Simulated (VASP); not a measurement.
All values below come from PBE GGA, VASP's PBE PAW potentials (set 64) (plane waves; VASP 6.6.1).

VASP input:

### POSCAR
```
Te
1
    2.2746000000    -3.9397220000     0.0000000000
    2.2746000000     3.9397220000     0.0000000000
    0.0000000000     0.0000000000     6.0486000000
Te
3
Direct
  0.0000000000   0.2630000000   0.6666670000
  0.7370000000   0.7370000000   0.0000000000
  0.2630000000   0.0000000000   0.3333330000
```

KPOINTS:
```
Automatic mesh
0
Gamma
5 5 4
0 0 0
```

**INCAR**
```
NELM = 100   ! most electronic steps
ISIF = 2   ! forces and stress, cell fixed
EDIFF = 1E-6   ! SCF stop (eV)
ENCUT = 400   ! plane-wave cut-off (eV)
ALGO = Normal   ! blocked Davidson
PREC = Accurate
SYSTEM = Te
ISMEAR = 0   ! Gaussian
GGA = PE
LWAVE = .FALSE.
LREAL = .FALSE.   ! projection in real space or not
LCHARG = .FALSE.
LASPH = .TRUE.
SIGMA = 0.05   ! width (eV)
LMAXMIX = 4   ! l cut-off of mixed one-centre charges
```

POTCAR, in this order: Te (PBE.64 set). Program: vasp_std.

Output

OUTCAR:
```
 ion  position               nearest neighbor table
   1  0.000  0.263  0.667-   2 2.89   3 2.89   2 3.57   2 3.57   3 3.57   3 3.57
   2  0.737  0.737  0.000-   3 2.89   1 2.89   1 3.57   3 3.57   3 3.57   1 3.57
   3  0.263  0.000  0.333-   2 2.89   1 2.89   2 3.57   2 3.57   1 3.57   1 3.57
  LATTYP: Found a hexagonal cell.
 ALAT       =     4.5491993358
 C/A-ratio  =     1.3295966067
 Subroutine PRICEL returns:
 Original cell was already a primitive cell.
 Subroutine GETGRP returns: Found  6 space group operations
The static configuration has the point symmetry C_2 .
 The point group associated with its full space group is D_3 .
The dynamic configuration has the point symmetry C_2 .
 Subroutine INISYM returns: Found  6 space group operations
 Subroutine IBZKPT returns following result:
 Found     17 irreducible k-points:

 Following reciprocal coordinates:
            Coordinates               Weight
  0.000000  0.000000  0.000000      1.000000
  0.200000 -0.000000  0.000000      6.000000
  0.400000 -0.000000  0.000000      6.000000
  0.200000  0.200000  0.000000      6.000000
  0.400000  0.200000  0.000000      6.000000
  0.000000  0.000000  0.250000      2.000000
...
```

OSZICAR:
```
       N       E                     dE             d eps       ncg     rms          rms(c)
DAV:   1     0.729381681981E+02    0.72938E+02   -0.56539E+03   442   0.896E+02
DAV:   2    -0.435481537458E+01   -0.77293E+02   -0.74424E+02   620   0.144E+02
DAV:   3    -0.935185584583E+01   -0.49970E+01   -0.49622E+01   537   0.425E+01
DAV:   4    -0.944076207275E+01   -0.88906E-01   -0.88853E-01   561   0.697E+00
DAV:   5    -0.944247193374E+01   -0.17099E-02   -0.17099E-02   545   0.926E-01    0.109E+01
DAV:   6    -0.942325205672E+01    0.19220E-01   -0.22581E-02   472   0.101E+00    0.701E+00
DAV:   7    -0.942029519493E+01    0.29569E-02   -0.48934E-02   457   0.152E+00    0.345E-01
DAV:   8    -0.941938494986E+01    0.91025E-03   -0.90802E-03   442   0.603E-01    0.143E-01
DAV:   9    -0.941943113153E+01   -0.46182E-04   -0.25900E-04   578   0.123E-01    0.982E-02
DAV:  10    -0.941946930177E+01   -0.38170E-04   -0.58457E-05   458   0.551E-02    0.152E-02
DAV:  11    -0.941946569390E+01    0.36079E-05   -0.14601E-05   462   0.259E-02    0.556E-03
DAV:  12    -0.941946597595E+01   -0.28205E-06   -0.12806E-06   301   0.788E-03
   1 F= -.94194660E+01 E0= -.94194660E+01  d E =-.439052E-11
```

OUTCAR:
```
------------------------ aborting loop because EDIFF is reached ----------------------------------------
  FORCE on cell =-STRESS in cart. coord.  units (eV):
  Direction    XX          YY          ZZ          XY          YZ          ZX
  --------------------------------------------------------------------------------------
  Total       -0.3593801     -0.3593800     -0.8246073      0.0000000     -0.0000000      0.0000000
  in kB       -5.3114022     -5.3114001    -12.1871542      0.0000000     -0.0000000      0.0000000
  external PRESSURE =      -7.6033188 kB  Pullay stress =       0.0000000 kB
  volume of cell :      108.41
      direct lattice vectors                 reciprocal lattice vectors
     2.274600000 -3.939722000  0.000000000     0.219818869 -0.126912508  0.000000000
     2.274600000  3.939722000  0.000000000     0.219818869  0.126912508  0.000000000
     0.000000000  0.000000000  6.048600000     0.000000000  0.000000000  0.165327514
 POSITION                                       TOTAL-FORCE (eV/Angst)
 -----------------------------------------------------------------------------------
      0.59822      1.03615      4.03240        -0.013497     -0.023377     -0.000000
      3.35276      0.00000      0.00000         0.026993      0.000000     -0.000000
      0.59822     -1.03615      2.01620        -0.013497      0.023377      0.000000
 -----------------------------------------------------------------------------------
    total drift:                               -0.000164     -0.000392      0.000013
  FREE ENERGIE OF THE ION-ELECTRON SYSTEM (eV)
  ---------------------------------------------------
  free  energy   TOTEN  =        -9.4194659759 eV

  energy  without entropy=       -9.4194659759  energy(sigma->0) =       -9.41946598
```
(Selected blocks of OUTCAR.)

File OUTCAR:
```
 val. band max:        5.0679587691   @ k =   0.4000   0.2000   0.5000

 cond. band min:       5.7433727770   @ k =   0.0000   0.0000   0.5000


 Fermi energy:         5.2902764794

 k-point     1 :       0.0000    0.0000    0.0000
  band No.  band energies     occupation
      1      -8.0412      2.00000
      2      -4.9931      2.00000
      3      -4.9931      2.00000
      4       2.3085      2.00000
      5       2.4704      2.00000
      6       2.4704      2.00000
      7       3.6647      2.00000
      8       3.6647      2.00000
      9       4.5153      2.00000
     10       6.1440      0.00000
     11       6.1440      0.00000
     12       6.7834      0.00000
     13      10.2341      0.00000

 k-point     2 :       0.2000   -0.0000    0.0000
  band No.  band energies     occupation
      1      -7.8096      2.00000
      2      -5.0953      2.00000
      3      -4.9397      2.00000
      4       1.1496      2.00000
      5       1.7260      2.00000
      6       2.1854      2.00000
      7       3.9885      2.00000
      8       4.2697      2.00000
      9       4.4129      2.00000
     10       6.0550      0.00000
     11       6.1465      0.00000
     12       6.7525      0.00000
     13       9.5349      0.00000

 k-point     3 :       0.4000   -0.0000    0.0000
  band No.  band energies     occupation
      1      -7.2847      2.00000
      2      -5.4910      2.00000
      3      -4.8408      2.00000
      4       0.6380      2.00000
      5       1.1068      2.00000
      6       1.8068      2.00000
      7       2.4786      2.00000
      8       4.1817      2.00000
      9       4.3940      2.00000
     10       6.0781      0.00000
     11       6.2165      0.00000
     12       8.2758      0.00000
     13       8.5740      0.00000

 k-point     4 :       0.2000    0.2000    0.0000
  band No.  band energies     occupation
      1      -7.4171      2.00000
      2      -5.2675      2.00000
      3      -4.9787      2.00000
...
```

Unless said otherwise, spin-orbit coupling is left out, though it shifts the bands of the heavy elements here.

The compound is Te in the trig structure. The cell was not relaxed at this level and is somewhat larger than the measured one, hence the negative pressure. The band edges printed are only those on the 5 5 4 mesh, which skips the point H (1/3, 1/3, 1/2), near which trigonal Te has its band edges. The gap between them is therefore too wide, and its indirect kind isn't to be trusted.
